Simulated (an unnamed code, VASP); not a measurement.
**SnTeSe in two plane-wave programs**

Aim: how closely do two programs agree when they are given the same cell, functional and k mesh? The cell is taken from a series of runs on this material, whose earlier steps may have relaxed, scaled, displaced or heated it; both programs get it as it stands.

Calculated with the unnamed code; plane waves, with VASP 6.6.1 beside it; PBE.

## 1. Starting point

The cell holds 3 atoms: 1 Sn, 1 Se and 1 Te. Its edges and angles: a = 4.072 Å, b = 4.013 Å, c = 30.000 Å, α = 90.0°, β = 90.0°, γ = 120.5°. Vacuum lies along c.

Coordinates:

```xyz
3
Lattice="4.0725 0.0000 0.0000 -2.0362 3.4577 0.0000 0.0000 0.0000 30.0000" Properties=species:S:1:pos:R:3
Sn    0.0000    0.0079   10.0549
Se    0.0000    2.3126   11.6065
Te    2.0362    1.1373    8.2386
```

## 2. VASP: zone-centre phonons, PBE

Second derivatives magnify differences that forces hide, and they need a tight electronic threshold.

Lines of VASP's logs that name or quote its potential files are left out.

INCAR reads:

```
SYSTEM = SnTeSe
PREC = Accurate
ENCUT = 500
EDIFF = 1E-08
NELM = 120
ISMEAR = 1
SIGMA = 0.2
LREAL = .FALSE.
ALGO = Normal
GGA = PE
NBANDS = 19
LORBIT = 11
LWAVE = .FALSE.
LCHARG = .FALSE.
ISIF = 2
IBRION = 8
LASPH = .TRUE.
GGA_COMPAT = .FALSE.
NELMDL = -8
KPAR = 2
```

POSCAR reads:

```
SnTeSe
1.0
    4.0724645243      0.0000000000      0.0000000000
   -2.0362322621      3.4577036608      0.0000000000
    0.0000000000      0.0000000000     30.0000000000
Sn Se Te
1 1 1
Direct
    0.0011371600      0.0022743201      0.3351618678
    0.3344096064      0.6688192130      0.3868849526
    0.6644532334      0.3289064670      0.2746198461
```

KPOINTS reads:

```
Automatic mesh
0
Gamma
12 12 1
0 0 0
```

Potentials, in the order of the species: Sn_d, Se and Te (PBE family, release 64).

On the command line:

```sh
> mpirun -np 2 vasp_std
```

Numbers of over 12 decimals in the logs are rounded to 6 here.

The log of the run:

```text
[banner, memory and clock lines left out]
running    2 mpi-ranks, on    1 nodes
 distrk:  each k-point on    1 cores,    2 groups
 distr:  one band on    1 cores,    1 groups

 POSCAR found type information on POSCAR SnSeTe
 POSCAR found :  3 types and       3 ions
 LDA part: xc-table for (Slater+PW92), standard interpolation
 POSCAR, INCAR and KPOINTS ok, starting setup
 FFT: planning ... GRIDC
 FFT: planning ... GRID_SOFT
 FFT: planning ... GRID
 WAVECAR not read
 entering main loop
       N       E                     dE             d eps       ncg     rms          rms(c)
DAV:   1     0.165545580784E+03    0.16555E+03   -0.99667E+03  1978   0.968E+02
DAV:   2     0.727514096160E+01   -0.15827E+03   -0.15517E+03  2166   0.209E+02
DAV:   3    -0.106325658060E+02   -0.17908E+02   -0.17821E+02  2108   0.808E+01
DAV:   4    -0.111869070830E+02   -0.55434E+00   -0.55324E+00  2249   0.170E+01
DAV:   5    -0.112014374342E+02   -0.14530E-01   -0.14530E-01  2475   0.257E+00
DAV:   6    -0.112015797223E+02   -0.14229E-03   -0.14229E-03  2298   0.231E-01
DAV:   7    -0.112015858712E+02   -0.61489E-05   -0.61488E-05  2499   0.432E-02
DAV:   8    -0.112015859637E+02   -0.92474E-07   -0.92334E-07  2311   0.530E-03    0.562E+00
DAV:   9    -0.110155574916E+02    0.18603E+00   -0.60381E-01  2142   0.629E+00    0.343E+00
DAV:  10    -0.110117164754E+02    0.38410E-02   -0.27526E-01  1783   0.315E+00    0.819E-01
DAV:  11    -0.110060292878E+02    0.56872E-02   -0.56515E-02  2088   0.138E+00    0.305E-01
DAV:  12    -0.110053272523E+02    0.70204E-03   -0.43262E-03  2020   0.518E-01    0.208E-01
DAV:  13    -0.110053623830E+02   -0.35131E-04   -0.14917E-03  1942   0.190E-01    0.755E-02
DAV:  14    -0.110053484952E+02    0.13888E-04   -0.44873E-04  2087   0.102E-01    0.283E-02
[...]
DAV:  23    -0.110055528110E+02   -0.20875E-05   -0.22788E-08  1843   0.760E-04    0.315E-04
DAV:  24    -0.110055543670E+02   -0.15560E-05   -0.44941E-08  1743   0.532E-04    0.155E-04
DAV:  25    -0.110055550227E+02   -0.65571E-06   -0.30406E-09  1776   0.240E-04    0.167E-04
DAV:  26    -0.110055555489E+02   -0.52616E-06   -0.38835E-09  1482   0.184E-04    0.460E-05
DAV:  27    -0.110055557394E+02   -0.19051E-06    0.31766E-11  1826   0.107E-04    0.555E-05
DAV:  28    -0.110055558231E+02   -0.83665E-07    0.80714E-10  1578   0.688E-05    0.108E-05
DAV:  29    -0.110055558629E+02   -0.39844E-07    0.10189E-09  1776   0.495E-05    0.943E-06
DAV:  30    -0.110055558674E+02   -0.44756E-08    0.12958E-09  1482   0.166E-05
   1 F= -.11005556E+02 E0= -.11005284E+02  d E =-.815328E-03
 Linear response reoptimize wavefunctions to high precision
DAV:   1    -0.110055558720E+02   -0.46007E-08    0.12773E-09  1567   0.180E-05
DAV:   2    -0.110055558720E+02    0.25466E-10    0.13023E-09  1316   0.632E-06
DAV:   3    -0.110055558719E+02    0.23647E-10    0.12957E-09  1129   0.305E-06
 Linear response DOF=           9
 Linear response progress:
  Degree of freedom:   1/  9
       N       E                     dE             d eps       ncg     rms          rms(c)
RMM:   1    -0.210215783390E+00   -0.21022E+00    0.60465E-01  3328   0.125E+01
RMM:   2    -0.215665223054E+00   -0.54494E-02   -0.14429E-02  5101   0.862E-01    0.790E-02
RMM:   3    -0.215565119829E+00    0.10010E-03   -0.12176E-03  5556   0.242E-01    0.415E-02
RMM:   4    -0.215345194291E+00    0.21993E-03   -0.12375E-04  5718   0.784E-02    0.201E-02
RMM:   5    -0.215228576141E+00    0.11662E-03   -0.20643E-05  5556   0.330E-02    0.526E-03
RMM:   6    -0.215229245480E+00   -0.66934E-06   -0.25887E-06  6254   0.125E-02    0.272E-03
RMM:   7    -0.215237774072E+00   -0.85286E-05   -0.32465E-07  6034   0.492E-03    0.257E-04
RMM:   8    -0.215237665155E+00    0.10892E-06   -0.34371E-08  6336   0.197E-03    0.247E-04
RMM:   9    -0.215239176206E+00   -0.15111E-05    0.20288E-08  6074   0.872E-04    0.426E-05
RMM:  10    -0.215239184470E+00   -0.82638E-08    0.31433E-08  6540   0.400E-04    0.171E-05
 first order change of Fermi-energy   0.13481E-03
 force on displaced ion       1 direction 1 :  -3.038  -0.001  -0.000
 Linear response progress:
  Degree of freedom:   2/  9
       N       E                     dE             d eps       ncg     rms          rms(c)
[...]
RMM:  13    -0.237142535597E+00    0.10426E-05    0.99152E-08  3351   0.313E-04    0.352E-05
RMM:  14    -0.237142664399E+00   -0.12880E-06    0.48599E-08  3556   0.118E-04    0.160E-05
RMM:  15    -0.237142724655E+00   -0.60257E-07    0.39410E-08  3554   0.622E-05    0.960E-06
RMM:  16    -0.237142661898E+00    0.62757E-07   -0.78818E-09  3543   0.356E-05    0.746E-06
RMM:  17    -0.237142758283E+00   -0.96385E-07    0.18901E-08  3323   0.317E-05    0.344E-06
RMM:  18    -0.237142757273E+00    0.10106E-08    0.42648E-09  3535   0.150E-05    0.324E-06
 first order change of Fermi-energy   0.12285E+01
 force on displaced ion       1 direction 3 :  -0.000  -0.115 -10.357
 Linear response progress:
  Degree of freedom:   4/  9
       N       E                     dE             d eps       ncg     rms          rms(c)
RMM:   1    -0.807902733569E-01   -0.80790E-01    0.81903E-02  6425   0.135E+00
RMM:   2    -0.799385929710E-01    0.85168E-03   -0.27598E-03  4779   0.264E-01    0.838E-02
RMM:   3    -0.801192321983E-01   -0.18064E-03   -0.18798E-04  5396   0.756E-02    0.439E-02
[...]
RMM:  13    -0.801389667753E-01   -0.10722E-07    0.23005E-08  3492   0.799E-06    0.159E-06
RMM:  14    -0.801389622260E-01    0.45493E-08   -0.41164E-09  3021   0.990E-06    0.159E-06
 first order change of Fermi-energy   0.13073E-01
 force on displaced ion       2 direction 2 :  -0.000  -2.184  -0.157
 Linear response progress:
  Degree of freedom:   6/  9
       N       E                     dE             d eps       ncg     rms          rms(c)
RMM:   1    -0.111402735391E+00   -0.11140E+00    0.82629E-02  3689   0.140E+00
RMM:   2    -0.109873858133E+00    0.15289E-02   -0.25211E-03  2947   0.241E-01    0.793E-02
RMM:   3    -0.109649343146E+00    0.22451E-03   -0.23975E-04  3173   0.815E-02    0.413E-02
RMM:   4    -0.109608819805E+00    0.40523E-04   -0.57090E-05  3028   0.386E-02    0.251E-02
RMM:   5    -0.109586930540E+00    0.21889E-04   -0.31760E-05  3176   0.308E-02    0.863E-03
RMM:   6    -0.109582876372E+00    0.40542E-05   -0.24579E-06  3321   0.986E-03    0.382E-03
RMM:   7    -0.109581853664E+00    0.10227E-05   -0.45881E-07  3149   0.371E-03    0.906E-04
RMM:   8    -0.109583901245E+00   -0.20476E-05   -0.32064E-08  3080   0.142E-03    0.383E-04
RMM:   9    -0.109585523345E+00   -0.16221E-05   -0.22547E-08  3288   0.827E-04    0.171E-04
RMM:  10    -0.109586922822E+00   -0.13995E-05   -0.60208E-09  3247   0.586E-04    0.860E-05
RMM:  11    -0.109588431999E+00   -0.15092E-05    0.43774E-08  3125   0.460E-04    0.614E-05
RMM:  12    -0.109589179244E+00   -0.74725E-06    0.11438E-07  3263   0.285E-04    0.297E-05
RMM:  13    -0.109589176569E+00    0.26751E-08    0.10815E-07  3606   0.102E-04    0.186E-05
RMM:  14    -0.109589174902E+00    0.16669E-08    0.36649E-08  3279   0.892E-05    0.106E-05
 first order change of Fermi-energy  -0.24548E+00
 force on displaced ion       2 direction 3 :  -0.000  -0.159  -7.126
 Linear response progress:
  Degree of freedom:   7/  9
       N       E                     dE             d eps       ncg     rms          rms(c)
RMM:   1    -0.441727161630E-01   -0.44173E-01    0.32336E-02  6326   0.892E-01
RMM:   2    -0.439097843309E-01    0.26293E-03   -0.20996E-03  4999   0.235E-01    0.614E-02
RMM:   3    -0.440286162312E-01   -0.11883E-03   -0.14391E-04  5493   0.696E-02    0.423E-02
RMM:   4    -0.441506871904E-01   -0.12207E-03   -0.19176E-05  5592   0.275E-02    0.141E-02
RMM:   5    -0.442087735532E-01   -0.58086E-04   -0.24011E-06  5712   0.105E-02    0.294E-03
RMM:   6    -0.442106806036E-01   -0.19071E-05   -0.21693E-07  5651   0.383E-03    0.495E-04
RMM:   7    -0.442118022883E-01   -0.11217E-05    0.15716E-07  5864   0.101E-03    0.225E-04
RMM:   8    -0.442125818111E-01   -0.77952E-06    0.79890E-08  5675   0.377E-04    0.433E-05
RMM:   9    -0.442126331567E-01   -0.51346E-07    0.11373E-07  6322   0.120E-04    0.210E-05
RMM:  10    -0.442126018871E-01    0.31270E-07   -0.13667E-08  5726   0.440E-05    0.749E-06
RMM:  11    -0.442126153511E-01   -0.13464E-07   -0.29383E-08  5893   0.165E-05    0.385E-06
RMM:  12    -0.442126386912E-01   -0.23340E-07   -0.28964E-10  6032   0.643E-06    0.122E-06
RMM:  13    -0.442126448595E-01   -0.61684E-08    0.85146E-09  4732   0.324E-06    0.356E-07
 first order change of Fermi-energy  -0.54082E-04
 force on displaced ion       3 direction 1 :  -1.930   0.002  -0.000
 Linear response progress:
  Degree of freedom:   8/  9
       N       E                     dE             d eps       ncg     rms          rms(c)
RMM:   1    -0.437380125063E-01   -0.43738E-01    0.31611E-02  3681   0.882E-01
RMM:   2    -0.435390203455E-01    0.19899E-03   -0.19950E-03  2919   0.231E-01    0.613E-02
RMM:   3    -0.436558792543E-01   -0.11686E-03   -0.13332E-04  3196   0.682E-02    0.403E-02
RMM:   4    -0.437894480081E-01   -0.13357E-03   -0.21081E-05  3227   0.288E-02    0.114E-02
RMM:   5    -0.438347950580E-01   -0.45347E-04   -0.19357E-06  3397   0.977E-03    0.316E-03
RMM:   6    -0.438350304288E-01   -0.23537E-06   -0.25313E-07  3260   0.312E-03    0.138E-03
RMM:   7    -0.438365593319E-01   -0.15289E-05   -0.59171E-08  3264   0.155E-03    0.333E-04
RMM:   8    -0.438376609386E-01   -0.11016E-05    0.72831E-09  3299   0.497E-04    0.135E-04
RMM:   9    -0.438380861013E-01   -0.42516E-06   -0.20665E-08  3275   0.224E-04    0.263E-05
RMM:  10    -0.438380811914E-01    0.49099E-08   -0.10112E-08  3490   0.781E-05    0.119E-05
 first order change of Fermi-energy  -0.11188E+00
 force on displaced ion       3 direction 2 :  -0.000  -1.752   0.088
 Linear response progress:
  Degree of freedom:   9/  9
       N       E                     dE             d eps       ncg     rms          rms(c)
RMM:   1    -0.751314248291E-01   -0.75131E-01    0.45651E-02  3695   0.993E-01
RMM:   2    -0.745488801095E-01    0.58254E-03   -0.20991E-03  3109   0.220E-01    0.895E-02
RMM:   3    -0.743894410456E-01    0.15944E-03   -0.20715E-04  3048   0.754E-02    0.586E-02
RMM:   4    -0.744396262236E-01   -0.50185E-04   -0.48493E-05  3003   0.346E-02    0.333E-02
RMM:   5    -0.744238671996E-01    0.15759E-04   -0.13067E-05  3172   0.205E-02    0.110E-02
RMM:   6    -0.744232865989E-01    0.58060E-06   -0.11310E-06  3076   0.695E-03    0.715E-03
RMM:   7    -0.744225282703E-01    0.75833E-06   -0.44381E-07  3177   0.412E-03    0.154E-03
RMM:   8    -0.744235193779E-01   -0.99111E-06   -0.32968E-08  3297   0.123E-03    0.505E-04
RMM:   9    -0.744257600331E-01   -0.22407E-05   -0.39578E-08  3268   0.806E-04    0.340E-04
RMM:  10    -0.744268025406E-01   -0.10425E-05    0.60625E-09  3449   0.346E-04    0.186E-04
RMM:  11    -0.744283634488E-01   -0.15609E-05   -0.19556E-07  3306   0.485E-04    0.110E-04
RMM:  12    -0.744283748911E-01   -0.11442E-07   -0.23229E-07  3475   0.139E-04    0.412E-05
RMM:  13    -0.744287265917E-01   -0.35170E-06   -0.17763E-07  3333   0.187E-04    0.216E-05
RMM:  14    -0.744287483453E-01   -0.21754E-07    0.22059E-07  3281   0.726E-05    0.229E-05
RMM:  15    -0.744287375683E-01    0.10777E-07   -0.14636E-07  3313   0.848E-05    0.157E-05
RMM:  16    -0.744287593780E-01   -0.21810E-07    0.89828E-09  3307   0.266E-05    0.875E-06
RMM:  17    -0.744287843331E-01   -0.24955E-07   -0.14751E-08  3267   0.344E-05    0.360E-06
RMM:  18    -0.744287950903E-01   -0.10757E-07    0.37847E-08  3276   0.141E-05    0.205E-06
RMM:  19    -0.744287956276E-01   -0.53734E-09    0.53176E-09  3018   0.112E-05    0.261E-06
 first order change of Fermi-energy  -0.98376E+00
 force on displaced ion       3 direction 3 :   0.000   0.088  -5.202
 Linear response finished
```

Hardware: 2 MPI ranks of Intel Xeon 6975P-C (Granite Rapids), shared host.

OUTCAR, selected parts (step 2):

```text
ion  position               nearest neighbor table
   1  0.001  0.002  0.335-   2 2.78   2 2.81   2 2.81   3 2.95   3 2.95   3 2.95
   2  0.334  0.669  0.387-   1 2.78   1 2.81   1 2.81
   3  0.664  0.329  0.275-   1 2.95   1 2.95   1 2.95

  LATTYP: Found a base centered orthorhombic cell.
 ALAT       =     4.0724645243
 B/A-ratio  =     1.6980890270
 C/A-ratio  =     7.3665466749

 Subroutine GETGRP returns: Found  2 space group operations
 (whereof  2 operations were pure point group operations)

The static configuration has the point symmetry C_1h.

 Found     43 irreducible k-points:

   k-points           NKPTS =     43   k-points in BZ     NKDIM =     43   number of bands    NBANDS=     19

   dimension x,y,z NGX =    30 NGY =   30 NGZ =  224
   dimension x,y,z NGXF=    60 NGYF=   60 NGZF=  448

   ENCUT  =  500.0 eV  36.75 Ry    6.06 a.u.   7.43  7.32 54.70*2*pi/ulx,y,z

   NELECT =      26.0000    total number of electrons

 k-points in reciprocal lattice and weights: Automatic mesh
   0.00000000  0.00000000  0.00000000       0.007
   0.08333333 -0.00000000  0.00000000       0.028
   0.16666667  0.00000000  0.00000000       0.028
   0.25000000  0.00000000  0.00000000       0.028
   0.33333333  0.00000000  0.00000000       0.028
   0.41666667  0.00000000  0.00000000       0.028
   0.50000000  0.00000000  0.00000000       0.014
   0.00000000  0.08333333  0.00000000       0.014
   0.08333333  0.08333333  0.00000000       0.028
[...]
0.16666667  0.41666667  0.00000000       0.014
   0.00000000  0.50000000  0.00000000       0.007

 average (electrostatic) potential at core
       1-110.3674       2 -61.1458       3 -97.0348

  Total       -0.6222480     -0.3214420      0.0269103     -0.0000000     -0.0014709     -0.0000000
  in kB       -2.3599771     -1.2191210      0.1020616     -0.0000000     -0.0055786     -0.0000000
  external PRESSURE =      -1.1590122 kB  Pullay stress =       0.0000000 kB

  energy-cutoff  :      500.00
  volume of cell :      422.44
      direct lattice vectors                 reciprocal lattice vectors
     4.072464524  0.000000000  0.000000000     0.245551556  0.144604642  0.000000000
    -2.036232262  3.457703661  0.000000000     0.000000000  0.289209284  0.000000000
     0.000000000  0.000000000 30.000000000     0.000000000  0.000000000  0.033333333

 POSITION                                       TOTAL-FORCE (eV/Angst)
 -----------------------------------------------------------------------------------
     -0.00000      0.00786     10.05486        -0.000000     -0.000097     -0.006422
     -0.00000      2.31258     11.60655        -0.000000     -0.000211      0.014926
      2.03623      1.13726      8.23860         0.000000      0.000308     -0.008503
 -----------------------------------------------------------------------------------
    total drift:                                0.000000      0.000235     -0.000435

 Eigenvectors and eigenvalues of the dynamical matrix
 ----------------------------------------------------

   1 f  =    6.154593 THz    38.670446 2PiTHz  205.295113 cm-1    25.453339 meV
             X         Y         Z           dx          dy          dz
     -0.000000  0.007864 10.054856    -0.000000   -0.016811   -0.716297
     -0.000000  2.312579 11.606549     0.000000    0.026359    0.679292
      2.036232  1.137261  8.238595    -0.000000   -0.004803    0.156461

   2 f  =    3.937196 THz    24.738131 2PiTHz  131.330717 cm-1    16.282926 meV
             X         Y         Z           dx          dy          dz
     -0.000000  0.007864 10.054856    -0.000000   -0.035615    0.348805
     -0.000000  2.312579 11.606549     0.000000    0.015195    0.542255
      2.036232  1.137261  8.238595     0.000000    0.022353   -0.763083

   3 f  =    3.443667 THz    21.637198 2PiTHz  114.868369 cm-1    14.241856 meV
             X         Y         Z           dx          dy          dz
     -0.000000  0.007864 10.054856    -0.000000   -0.730434    0.006098
     -0.000000  2.312579 11.606549     0.000000    0.652347   -0.041577
      2.036232  1.137261  8.238595     0.000000    0.196123    0.026069

   4 f  =    3.244739 THz    20.387294 2PiTHz  108.232831 cm-1    13.419155 meV
             X         Y         Z           dx          dy          dz
     -0.000000  0.007864 10.054856     0.742218   -0.000000    0.000000
     -0.000000  2.312579 11.606549    -0.631064    0.000000   -0.000000
      2.036232  1.137261  8.238595    -0.225544    0.000000    0.000000

   5 f  =    2.378900 THz    14.947068 2PiTHz   79.351552 cm-1     9.838334 meV
             X         Y         Z           dx          dy          dz
     -0.000000  0.007864 10.054856    -0.283638   -0.000000   -0.000000
     -0.000000  2.312579 11.606549    -0.600735   -0.000000   -0.000000
      2.036232  1.137261  8.238595     0.747441    0.000000    0.000000

   6 f  =    2.251122 THz    14.144217 2PiTHz   75.089349 cm-1     9.309889 meV
             X         Y         Z           dx          dy          dz
     -0.000000  0.007864 10.054856     0.000000   -0.311305   -0.016761
     -0.000000  2.312579 11.606549     0.000000   -0.576240   -0.001471
      2.036232  1.137261  8.238595    -0.000000    0.755302    0.016473

   7 f/i=    0.000930 THz     0.005844 2PiTHz    0.031027 cm-1     0.003847 meV
             X         Y         Z           dx          dy          dz
     -0.000000  0.007864 10.054856    -0.000000   -0.102955   -0.595228
     -0.000000  2.312579 11.606549    -0.000000   -0.083811   -0.485564
      2.036232  1.137261  8.238595    -0.000000   -0.107070   -0.617125

   8 f/i=    0.010766 THz     0.067646 2PiTHz    0.359120 cm-1     0.044525 meV
             X         Y         Z           dx          dy          dz
     -0.000000  0.007864 10.054856     0.000000   -0.597833    0.103146
     -0.000000  2.312579 11.606549     0.000000   -0.484191    0.083780
      2.036232  1.137261  8.238595     0.000000   -0.615685    0.106909

   9 f/i=    0.012487 THz     0.078456 2PiTHz    0.416510 cm-1     0.051641 meV
             X         Y         Z           dx          dy          dz
     -0.000000  0.007864 10.054856     0.607175    0.000000   -0.000000
     -0.000000  2.312579 11.606549     0.490791    0.000000   -0.000000
      2.036232  1.137261  8.238595     0.624870    0.000000   -0.000000

 ELASTIC MODULI CONTR FROM IONIC RELAXATION (kBar)
 Direction    XX          YY          ZZ          XY          YZ          ZX
 --------------------------------------------------------------------------------
 XX         -37.0344    -26.9004    -66.9359     -0.0000      6.9488      0.0000
 YY         -26.9004    -47.8140    -71.3529     -0.0000    -10.4682     -0.0000
 ZZ         -66.9359    -71.3529   -148.6837     -0.0000      0.0062     -0.0000
 XY          -0.0000     -0.0000     -0.0000     -5.4968     -0.0000      0.8509
 YZ           6.9488    -10.4682      0.0062     -0.0000    -18.6131     -0.0000
 ZX           0.0000     -0.0000     -0.0000      0.8509     -0.0000    -63.3849
 --------------------------------------------------------------------------------
```

[end of part 1 of 2]

[Lines on the potential files, build, host, timing and source positions are cut from VASP's logs without a mark.]

[Logs are printed without paths, hosts, clocks, repeated set-up lines and the standing remarks that a program may print on its own settings, such as how far it seeks lower states.]

[Hosts, paths, dates, database ids (printed as entryN), source tags and the programs' standing remarks are cut or masked in the printed files.]

[VASP runs that did not converge can be left out without a line of their own.]
